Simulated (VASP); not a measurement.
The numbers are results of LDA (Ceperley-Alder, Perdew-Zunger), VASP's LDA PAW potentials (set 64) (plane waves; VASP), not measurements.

A VASP calculation is set up with these files.

POSCAR:
```
CdCu2GeSe4
6.8603760
 -0.4189420522   0.4189420522   0.8055899560
  0.4189420522  -0.4189420522   0.8055899560
  0.4189420522   0.4189420522  -0.8055899560
Ge Cu Se Cd
1 2 4 1
Cartesian
  0.0000000000   0.0000000000   0.8055899560
  0.4189420522   0.0000000000   0.4027949780
  0.0000000000   0.4189420522   0.4027949780
  0.2266476502   0.2266476502   0.2154147542
 -0.1922944019   0.1922944019   0.5901752018
  0.1922944019   0.1922944019   1.0210047102
  0.1922944019  -0.1922944019   0.5901752018
  0.0000000000   0.0000000000   0.0000000000
```

### KPOINTS_OPT
```
k-points along high-symmetry lines
6
Line-mode
Reciprocal
  0.000000   0.000000   0.000000 ! GAMMA
  0.000000   0.000000   0.500000 ! X

  0.000000   0.000000   0.500000 ! X
  0.250000   0.250000   0.250000 ! P

  0.250000   0.250000   0.250000 ! P
  0.000000   0.500000   0.000000 ! N

  0.000000   0.500000   0.000000 ! N
  0.000000   0.000000   0.000000 ! GAMMA

  0.000000   0.000000   0.000000 ! GAMMA
  0.500000   0.500000  -0.500000 ! M

  0.500000   0.500000  -0.500000 ! M
  0.317611   0.682389  -0.317611 ! S

 -0.317611   0.317611   0.317611 ! S_0
  0.000000   0.000000   0.000000 ! GAMMA

  0.000000   0.000000   0.500000 ! X
 -0.135223   0.135223   0.500000 ! R

  0.500000   0.500000  -0.135223 ! G
  0.500000   0.500000  -0.500000 ! M
```

File KPOINTS:
```
kpoints
0
Gamma
3 3 3
```

**INCAR**
```
# general
SYSTEM  = CdCu2GeSe4
PREC    = Accurate
ENCUT   = 300   # plane-wave cut-off (eV)
LREAL   = .FALSE.   # projection in real space or not
LASPH   = .TRUE.   # aspherical one-centre terms

# electronic loop
EDIFF   = 1E-6   # SCF stop (eV)
NELM    = 100   # most electronic steps
ALGO    = Normal   # blocked Davidson
LMAXMIX = 4

# smearing
ISMEAR  = 0   # Gaussian
SIGMA   = 0.2

# ions
ISIF    = 2   # forces and stress, cell fixed

# output
LWAVE   = .FALSE.
LCHARG  = .FALSE.
```

POTCAR, in this order: Ge_d Cu Se Cd (LDA.64 set). Program: vasp_std.

At this cut-off the stress carries a Pulay error, which pulls relaxed volumes low.

### Question
Predict the energy per atom (σ→0), pressure, largest force, band gap (over mesh and band path).

### Answer

```
Property                                                               Value
----------------------------------  ----------------------------------------
energy per atom (σ→0)                                 -423.5 kJ/mol of atoms
band gap (over mesh and band path)  none (metal, semimetal or under 0.01 eV)
pressure                                                           -2.59 GPa
largest force                                                     0.496 eV/Å
```

The structure comes from a measured CdCu2GeSe4 entry of the Crystallography Open Database, whose conditions weren't checked. The cell was not relaxed at this level. The k-mesh is coarse (spacing up to 0.52 per Å, 2π included), so the numbers may not be converged in it.
